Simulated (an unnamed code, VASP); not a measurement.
## Cross-check of CoO (zincblende prototype) between VASP and the unnamed code

Aim: how closely do two programs agree when they are given the same cell, functional and k mesh? The cell is invented: As first built, before any earlier steps moved the atoms or strained the cell (in the runner's words): zincblende prototype, lattice guessed from radii. It may not be a known or stable phase. The cell is taken from a series of runs on this material, whose earlier steps may have relaxed, scaled, displaced or heated it; both programs get it as it stands.

Main program and level: unnamed code; plane waves, with VASP 6.6.1 beside it; LDA, DFT+U.

## 1. The structure

The structure is cubic, space group F-43m (No. 216). The conventional cell has a = 4.570 Å, b = 4.570 Å, c = 4.570 Å, α = 90.00°, β = 90.00°, γ = 90.00°. Co has 4 O at 1.98 Å nearest. O has 4 Co at 1.98 Å nearest. As first built, before any earlier steps moved the atoms or strained the cell (in the runner's words): zincblende prototype, lattice guessed from radii. Farther neighbours and most contacts between anions are not listed.

## 2. The unnamed code: single point, LDA, DFT+U, pair 1

The unnamed code runs on its default PAW (the set named soft_2) files.

A single point takes one fixed geometry, so differences don't come from the geometry; what else differs is listed under the comparison.

input.yaml

```yaml
crystal:
  lattice:
    - [0.0, -2.285144763, -2.285144763]
    - [-4.570289526, 0.0, 0.0]
    - [2.285144763, 4.570289526, -2.285144763]
  atoms:
    - { symbol: Co, position: [0.666666667, 0.666666667, 0.333333333], spin: 3.0 }
    - { symbol: Co, position: [0.333333333, 0.333333333, 0.666666667], spin: 3.0 }
    - { symbol: Co, position: [0.0, 0.0, 0.0], spin: -3.0 }
    - { symbol: O, position: [0.166666667, 0.416666667, 0.333333333] }
    - { symbol: O, position: [0.833333333, 0.083333333, 0.666666667] }
    - { symbol: O, position: [0.5, 0.75, 0.0] }
magnetization:
  spin_polarized: true
kpoints:
  mp_grid: { grid: [9, 9, 9] }
hamiltonian:
  xc: lda
  hubbard:
    sites:
      - { species: Co, l: d, u_eff: 4.38 }
      - { site: 0, l: d, u_eff: 4.38, starting_ns: [{ spin: up, occupation_matrix: co1_major }, { spin: down, occupation_matrix: co1_minor }] }
      - { site: 1, l: d, u_eff: 4.38, starting_ns: [{ spin: up, occupation_matrix: co1_major }, { spin: down, occupation_matrix: co1_minor }] }
      - { site: 2, l: d, u_eff: 4.38, starting_ns: [{ spin: up, occupation_matrix: co1_minor }, { spin: down, occupation_matrix: co1_major }] }
    projectors: ortho-atomic
    occupation_matrices:
      co1_major:
        matrix:
          - [0.998, 0.0, 0.0, 0.0, 0.0]
          - [0.0, 0.994, 0.0, 0.0, 0.0]
          - [0.0, 0.0, 0.994, 0.0, 0.0]
          - [0.0, 0.0, 0.0, 0.998, 0.0]
          - [0.0, 0.0, 0.0, 0.0, 0.994]
      co1_minor:
        matrix:
          - [0.986, 0.0, 0.0, 0.0, 0.0]
          - [0.0, 0.127, 0.0, 0.0, 0.0]
          - [0.0, 0.0, 0.127, 0.0, 0.0]
          - [0.0, 0.0, 0.0, 0.986, 0.0]
          - [0.0, 0.0, 0.0, 0.0, 0.127]
scf:
  occupations: { method: fermi_dirac, width: 0.05 }
output:
  eigenvalues: true
```

Started as:

```
$ dft run input.yaml --threads 4 --pin off --max-ram 8192MiB --backend cpu --events-out ev --progress --plain --runs-dir out
```

Numbers of over 12 decimals in the logs are rounded to 6 here.

Log:

```text
Engine: dft, aarch64-unknown-linux-gnu
Pseudopotentials: kind: paw
Pseudopotential: Co, paw, valence charge 17, recommended cutoff 420 eV (normal), Co.paw
Pseudopotential: O, paw, valence charge 6, recommended cutoff 420 eV (normal), O.paw
Functional definition: SPW92
  exchange = slater_x
  correlation = pw_c
Crystal: 6 atoms, lattice volume = 71.597 Å³
Basis set: ecut = 420 eV, 1391 PW (Γ)
Bands: 47, of which v1, the nominal top of the filled ones, is band 35 counted from 1 (34 counted from 0)
Symmetry: 4 space group operations
Space group: Imm2 (ITA 44), of the structure as read, at distance tolerance 4.2e-5 Å
Magnetic group: BNS 44.229 (UNI 327), of the structure as read, at distance tolerance 4.2e-5 Å
k-points: 125 of 729 (time reversal used)
Non-local potential: Co, projectors of the file, l = 0: 3, l = 1: 2, l = 2: 3, l = 3: 1
Non-local potential: O, projectors of the file, l = 0: 2, l = 1: 2, l = 2: 1
PAW form: soft (Blöchl's): semilocal exchange-correlation on the pseudo side does not see the compensation charge
PAW frozen core: Co, regenerated for the run's functional, and the local potential with it (the file was generated under x = pbe(κ = 0.804, μ = 0.219515), c = pbe(β = 0.066725))
PAW frozen core: O, regenerated for the run's functional, and the local potential with it (the file was generated under x = pbe(κ = 0.804, μ = 0.219515), c = pbe(β = 0.066725))
PAW one-centre angular grid: Co, 590 points (default); XC on 64 Gauss nodes
PAW one-centre angular grid: O, 110 points (default); XC on 64 Gauss nodes
Initial density: superposition of atomic densities (chi_scale 0.1, normalization cell, long waves kept (reshape's long-wave potential 0.00 eV rms))
Starting moments: Σ|m| = 9 μB on 3 of 6 sites
Initial wavefunctions: pseudopotential atomic-orbital guess
Functional: x = slater, c = lda
SCF iter   1: F=—  HF=-16849.194826 eV  |F-HF|=—  |Δ(HF+E_count)|=         —  Δρ=1.43e-1 (↑1.20e-1 ↓1.43e-1)  dr2=3.03e1  dr2_m=2.36e0  M=2.946 μB ∫|m|=7.105 μB  β_m=0.30  ethr=3.10e-3  ⟨swp⟩=5.8  Hψ=40756  notcnv=0  defer=14
preconditioner: auto → Kerker (q_TF=auto, 2.712 Å⁻¹)  [metal: Δε(μ)=0.017 eV  Ē_g=12.487 eV  σ=0.050 eV  W_gap=0.08  n_scr=28 (ndim 8)  ℏωp=29.4 eV  f_vac=0.000  D(μ)=0.63/eV (n_scr^D=0)]
spin=Collinear: Kerker preconditioning applied to the charge; magnetization (m = ρ↑ − ρ↓) channel mixes plain (no charge-response kernel on spin).
SCF iter   2: F=—  HF=-16845.286605 eV  |F-HF|=—  |Δ(HF+E_count)|=    3.91e0  Δρ=5.20e-2 (↑4.22e-2 ↓5.20e-2)  dr2=1.83e0  dr2_m=5.96e-1  M=3.000 μB ∫|m|=8.196 μB  β_m=1.00  ethr=3.10e-3  ⟨swp⟩=3.0  Hψ=26364  notcnv=0  defer=1063
preconditioner: auto → Resta (q_TF=auto, 2.712 Å⁻¹)  ε∞=6.7  [insulator: Δε(μ)=1.283 eV  Ē_g=12.339 eV  σ=0.050 eV  W_gap=1.00  n_scr=28 (ndim 8)  ℏωp=29.4 eV  f_vac=0.000  D(μ)=0.00/eV (n_scr^D=0)  ε∞_Penn≈6.7]
spin=Collinear: Resta preconditioning applied to the charge; magnetization (m = ρ↑ − ρ↓) channel mixes plain (no charge-response kernel on spin).
SCF iter   3: F=—  HF=-16845.258458 eV  |F-HF|=—  |Δ(HF+E_count)|=   2.81e-2  Δρ=2.64e-2 (↑2.64e-2 ↓2.56e-2)  dr2=9.36e-1  dr2_m=2.99e-3  M=3.000 μB ∫|m|=8.216 μB  β_m=1.00  ethr=2.65e-3  ⟨swp⟩=2.0  Hψ=15437  notcnv=0  defer=1456
SCF iter   4: F=—  HF=-16845.149416 eV  |F-HF|=—  |Δ(HF+E_count)|=   1.09e-1  Δρ=8.30e-3 (↑8.30e-3 ↓8.04e-3)  dr2=8.48e-2  dr2_m=1.28e-3  M=3.000 μB ∫|m|=8.230 μB  β_m=0.30  ethr=1.36e-3  ⟨swp⟩=2.6  Hψ=17188  notcnv=0  defer=1456
Mixer restart at iter 4: flushing history
spin-set hold released at iteration 4 (site moments contracting): the magnetisation degrees of freedom join the quasi-Newton model from the next iteration; the mixer history was flushed
SCF iter   5: F=—  HF=-16845.241015 eV  |F-HF|=—  |Δ(HF+E_count)|=   9.16e-2  Δρ=6.24e-3 (↑6.15e-3 ↓6.24e-3)  dr2=5.08e-2  dr2_m=1.17e-3  M=3.000 μB ∫|m|=8.247 μB  β_m=0.65  ethr=1.23e-4  ⟨swp⟩=2.1  Hψ=15371  notcnv=0  defer=1436
SCF iter   6: F=—  HF=-16845.345922 eV  |F-HF|=—  |Δ(HF+E_count)|=   1.05e-1  Δρ=4.46e-3 (↑4.46e-3 ↓3.90e-3)  dr2=2.89e-2  dr2_m=5.30e-4  M=3.000 μB ∫|m|=8.238 μB  β_m=0.55  ethr=7.36e-5  ⟨swp⟩=2.0  Hψ=20275  notcnv=0  defer=1436
SCF iter   7: F=—  HF=-16845.339575 eV  |F-HF|=—  |Δ(HF+E_count)|=   6.35e-3  Δρ=1.09e-3 (↑9.37e-4 ↓1.09e-3)  dr2=2.08e-3  dr2_m=7.99e-5  M=3.000 μB ∫|m|=8.260 μB  β_m=0.64  ethr=4.19e-5  ⟨swp⟩=2.0  Hψ=19085  notcnv=0  defer=1436
SCF iter   8: F=—  HF=-16845.340135 eV  |F-HF|=—  |Δ(HF+E_count)|=   5.60e-4  Δρ=6.35e-4 (↑4.31e-4 ↓6.35e-4)  dr2=4.61e-4  dr2_m=3.87e-5  M=3.000 μB ∫|m|=8.255 μB  β_m=0.82  ethr=3.01e-6  ⟨swp⟩=2.1  Hψ=15488  notcnv=0  defer=1434
SCF iter   9: F=—  HF=-16845.340886 eV  |F-HF|=—  |Δ(HF+E_count)|=   7.51e-4  Δρ=5.14e-4 (↑2.31e-4 ↓5.14e-4)  dr2=1.86e-4  dr2_m=2.64e-5  M=3.000 μB ∫|m|=8.254 μB  β_m=0.91  ethr=6.68e-7  ⟨swp⟩=2.1  Hψ=15430  notcnv=0  defer=1434
SCF iter  10: F=—  HF=-16845.341409 eV  |F-HF|=—  |Δ(HF+E_count)|=   5.23e-4  Δρ=5.70e-4 (↑4.67e-4 ↓5.70e-4)  dr2=3.42e-4  dr2_m=1.69e-5  M=3.000 μB ∫|m|=8.254 μB  β_m=0.90  ethr=2.70e-7  ⟨swp⟩=2.0  Hψ=19010  notcnv=0  defer=1434
SCF iter  11: F=—  HF=-16845.341731 eV  |F-HF|=—  |Δ(HF+E_count)|=   3.22e-4  Δρ=2.77e-4 (↑2.36e-4 ↓2.77e-4)  dr2=8.89e-5  dr2_m=9.02e-6  M=3.000 μB ∫|m|=8.254 μB  β_m=0.95  ethr=2.70e-7  ⟨swp⟩=2.0  Hψ=19816  notcnv=0  defer=1434
SCF iter  12: F=—  HF=-16845.342105 eV  |F-HF|=—  |Δ(HF+E_count)|=   3.73e-4  Δρ=1.31e-4 (↑9.82e-5 ↓1.31e-4)  dr2=2.41e-5  dr2_m=1.72e-6  M=3.000 μB ∫|m|=8.253 μB  β_m=0.92  ethr=1.29e-7  ⟨swp⟩=2.0  Hψ=18512  notcnv=0  defer=1434
SCF iter  13: F=—  HF=-16845.342163 eV  |F-HF|=—  |Δ(HF+E_count)|=   5.80e-5  Δρ=1.19e-4 (↑1.13e-4 ↓1.19e-4)  dr2=2.46e-5  dr2_m=5.46e-7  M=3.000 μB ∫|m|=8.252 μB  β_m=0.85  ethr=3.50e-8  ⟨swp⟩=2.1  Hψ=18355  notcnv=0  defer=1434
SCF iter  14: F=—  HF=-16845.342163 eV  |F-HF|=—  |Δ(HF+E_count)|=   6.78e-8  Δρ=6.87e-5 (↑5.56e-5 ↓6.87e-5)  dr2=5.34e-6  dr2_m=2.72e-7  M=3.000 μB ∫|m|=8.252 μB  β_m=0.93  ethr=3.50e-8  ⟨swp⟩=2.0  Hψ=15781  notcnv=0  defer=1434
SCF iter  15: F=—  HF=-16845.342164 eV  |F-HF|=—  |Δ(HF+E_count)|=   9.91e-7  Δρ=2.48e-5 (↑1.98e-5 ↓2.48e-5)  dr2=4.90e-7  dr2_m=9.62e-8  M=3.000 μB ∫|m|=8.252 μB  β_m=0.96  ethr=7.74e-9  ⟨swp⟩=2.0  Hψ=18694  notcnv=0  defer=1434
SCF iter  16: F=—  HF=-16845.342164 eV  |F-HF|=—  |Δ(HF+E_count)|=   4.10e-7  Δρ=1.50e-5 (↑1.07e-5 ↓1.50e-5)  dr2=1.31e-7  dr2_m=4.00e-8  M=3.000 μB ∫|m|=8.252 μB  β_m=0.98  ethr=7.10e-10  ⟨swp⟩=2.0  Hψ=18656  notcnv=0  defer=1434
SCF iter  17: F=—  HF=-16845.342164 eV  |F-HF|=—  |Δ(HF+E_count)|=   3.00e-7  Δρ=1.30e-5 (↑9.26e-6 ↓1.30e-5)  dr2=2.29e-7  dr2_m=1.22e-8  M=3.000 μB ∫|m|=8.252 μB  β_m=0.86  ethr=1.45e-10  ⟨swp⟩=9.1  Hψ=46069  notcnv=0
SCF iter  18: F=-16845.342164 eV  HF=-16845.342164 eV  |F-HF|=7.28e-10  |Δ(HF+E_count)|=   2.11e-9  Δρ=1.84e-6 (↑1.15e-6 ↓1.84e-6)  dr2=2.82e-9  dr2_m=6.33e-10  M=3.000 μB ∫|m|=8.252 μB  ethr=1.45e-10  ⟨swp⟩=1.0  Hψ=28640  notcnv=0
SCF 1 converged in 18 iterations: F = -16845.342164 eV  dr2 = 2.82e-9
  greatest PAW one-centre occupation: 1.004 electrons in one spin orbital (limit 2), on the Co atom at site 1 (counted from 0), in its partial waves of l = 1
SCF converged after 18 iterations
Magnetization: 3.0000 μB (36.0000 up, 33.0000 down)
Absolute magnetization: 8.2478 μB (∫|ρ↑−ρ↓|, with the PAW one-centre terms)
Spin contamination: 2.8406 ħ² per cell (⟨S²⟩ above its minimum at these occupations)
Per-site moments (μB) at R_I (Å): [(2.410161, 0.816335), (2.410161, 0.816335), (-2.353910, 0.816335), (0.102639, 0.816335), (0.102639, 0.816335), (0.00591802, 0.816335)]
Free energy (F): -16845.342164 eV
Harris-Foulkes:  -16845.342164 eV  (|F-HF|=7.28e-10)
Internal energy: -16845.342163 eV  (E = F + TS)
E sigma→0 (E₀):  -16845.342164 eV
Entropy (-TS):   -0.000001 eV (-0.000 meV/atom)
Fermi energy:    9.800674 eV
--- Per-component energies (eV) ---
  E_band       = -1203.171404
  E_kinetic    = 1848.575161
  E_local      = -11809.555422  (includes V_loc(G=0)·N_el)
  E_nonlocal   = 1556.971626
  E_hartree    = 4850.213628
  E_xc         = -675.609877
  E_vxc        = -874.295330  (∫ρ·V_xc dr)
  E_hubbard    = 2.727211  (on-site DFT+U / exact-exchange correction)
  E_vhub       = -42.868082  (the Hubbard potential's part of the band-sum identity)
  E_paw        = -4804.848189  (= ΣΔE_a)
  E_vpaw       = -1582.435179  (= ΣTr[D̂ρ^β])
  E_aug_tail   = 0.008046  (compensation charges beyond the density's cutoff)
  E_ewald      = -7815.369862
  E_core_change = 1.545516  (= ΣΔE_core)
  E_smearing   = -0.000001  (= −TS)
  E_closure    = -0.000000  (closes the sum)
  Σ components = -16845.342164   (vs F -16845.342164, Δ=0.00e0)
--- Specified on-site occupations, and those of the state reported ---
  electrons in the specified blocks: 21.9930 specified, 22.0650 found
  site 1 (l=d) ↓: largest change of an orbital's occupation 0.0615; electrons 2.3530 specified, 2.3843 found; spectral distance 0.0161
  site 0 (l=d) ↓: largest change of an orbital's occupation 0.0615; electrons 2.3530 specified, 2.3843 found; spectral distance 0.0161
  site 2 (l=d) ↑: largest change of an orbital's occupation 0.0233; electrons 2.3530 specified, 2.4156 found; spectral distance 0.0307
  site 2 (l=d) ↓: largest change of an orbital's occupation 0.0097; electrons 4.9780 specified, 4.9496 found; spectral distance 0.0141
  site 0 (l=d) ↑: largest change of an orbital's occupation 0.0046; electrons 4.9780 specified, 4.9655 found; spectral distance 0.0063
  site 1 (l=d) ↑: largest change of an orbital's occupation 0.0046; electrons 4.9780 specified, 4.9655 found; spectral distance 0.0063
--- Band table (eV; the first three rows and the last of 250) ---
  k-point 0 ↑: bands = [... 31 lower, 8.1348, 8.3519, 8.4320, 8.4989, 8.9272, 10.1451, 12.1870, 12.3845, ... 8 higher]
  k-point 1 ↑: bands = [... 31 lower, 8.0890, 8.3244, 8.3861, 8.3909, 9.0249, 10.3631, 12.1564, 12.3814, ... 8 higher]
  k-point 2 ↑: bands = [... 31 lower, 7.9483, 8.1875, 8.2315, 8.3868, 9.1830, 10.8909, 12.0799, 12.3817, ... 8 higher]
  k-point 124 ↓: bands = [... 31 lower, 8.4281, 8.6568, 11.2489, 11.2973, 11.9268, 12.2699, 12.5033, 12.5249, ... 8 higher]
Occupation matrices written to <dir>
```

It took 34 s on 4 threads of Arm Neoverse V2, shared host; peak memory 0.9 GiB.

(Continued in part 2 of 3.)

[Lines on the potential files, build, host, timing and source positions are cut from VASP's logs without a mark.]

[Logs are printed without paths, hosts, clocks, repeated set-up lines and the standing remarks that a program may print on its own settings, such as how far it seeks lower states.]

[Hosts, paths, dates, database ids (printed as entryN), source tags and the programs' standing remarks are cut or masked in the printed files.]

[VASP runs that did not converge can be left out without a line of their own.]
